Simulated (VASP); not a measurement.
Given:

```yaml
crystal:
  lattice:
    - [6.24034, 0.00000, 0.00000]
    - [0.00000, 6.24034, 0.00000]
    - [0.00000, 0.00000, 6.24034]
  atoms:
    - { symbol: Cs, position: [0.00000, 0.00000, 0.00000] }
    - { symbol: Sn, position: [0.50000, 0.50000, 0.50000] }
    - { symbol: I, position: [0.50000, 0.00000, 0.50000] }
    - { symbol: I, position: [0.00000, 0.50000, 0.50000] }
    - { symbol: I, position: [0.50000, 0.50000, 0.00000] }
```

These are PBE GGA, VASP's PBE PAW potentials (set 64) (plane waves; VASP) values and carry that method's errors. Run with 480 eV cut-off, 6×6×6 Γ-centred mesh, Gaussian smearing of 0.050 eV, potentials Cs_sv Sn_d I.

Unless said otherwise, spin-orbit coupling is left out, though it shifts the bands of the heavy elements here.

Each row applies one change to this cell, which was relaxed at other settings and keeps the small stress of the first row; at a fixed cut-off the stress holds a Pulay part, so it need not integrate to ΔE exactly. Stress is in GPa, positive when the cell is compressed; gaps are those on the k-mesh, and 0.00 means metallic.

| change | ΔE (meV/atom) | σxx | σyy | σzz | largest shear component, with its sign (GPa) | largest force (eV/Å) | gap (eV) |
|---|---|---|---|---|---|---|---|
| none | 0.0 | 0.35 | 0.35 | 0.35 | 0.00 | 0.000 | 0.38 |
| uniaxial strain of +0.5 % along z | -0.4 | 0.33 | 0.33 | 0.16 | 0.00 | 0.000 | 0.38 |
| uniaxial strain of -0.5 % along z | 0.7 | 0.38 | 0.38 | 0.56 | 0.00 | 0.000 | 0.35 |
| uniaxial strain of +1.0 % along z | -0.5 | 0.30 | 0.30 | -0.02 | 0.00 | 0.000 | 0.38 |
| uniaxial strain of -1.0 % along z | 1.7 | 0.41 | 0.41 | 0.78 | 0.00 | 0.000 | 0.31 |
| uniaxial strain of +1.5 % along z | -0.4 | 0.27 | 0.27 | -0.19 | 0.00 | 0.000 | 0.38 |
| uniaxial strain of +2.0 % along z | 0.0 | 0.24 | 0.24 | -0.35 | 0.00 | 0.000 | 0.38 |
| uniaxial strain of -2.0 % along z | [?] | [?] | [?] | [?] | [?] | [?] | [?] |
| uniaxial strain of +2.5 % along z | 0.7 | 0.22 | 0.22 | -0.51 | 0.00 | 0.000 | 0.38 |
| uniaxial strain of -2.5 % along z | [?] | [?] | [?] | [?] | [?] | [?] | [?] |
| uniaxial strain of +3.0 % along z | 1.5 | 0.19 | 0.19 | -0.65 | 0.00 | 0.000 | 0.38 |
| uniaxial strain of -3.0 % along z | 9.4 | 0.54 | 0.54 | 1.78 | 0.00 | 0.000 | 0.16 |

### Question
Fill in the missing entries.

### Answer

- uniaxial strain of -2.0 % along z, ΔE (meV/atom): 4.8
- uniaxial strain of -2.0 % along z, σxx: 0.47
- uniaxial strain of -2.0 % along z, σyy: 0.47
- uniaxial strain of -2.0 % along z, σzz: 1.25
- uniaxial strain of -2.0 % along z, largest shear component, with its sign (GPa): 0.00
- uniaxial strain of -2.0 % along z, largest force (eV/Å): 0.000
- uniaxial strain of -2.0 % along z, gap (eV): 0.24
- uniaxial strain of -2.5 % along z, ΔE (meV/atom): 6.9
- uniaxial strain of -2.5 % along z, σxx: 0.50
- uniaxial strain of -2.5 % along z, σyy: 0.50
- uniaxial strain of -2.5 % along z, σzz: 1.51
- uniaxial strain of -2.5 % along z, largest shear component, with its sign (GPa): 0.00
- uniaxial strain of -2.5 % along z, largest force (eV/Å): 0.000
- uniaxial strain of -2.5 % along z, gap (eV): 0.20

Failed runs are left out, and for metals the shear rows, which the mesh's noise covers.

The compound is CsSnI3 in the cubic perovskite structure, the ideal cubic form; the compound distorts at low or room temperature.
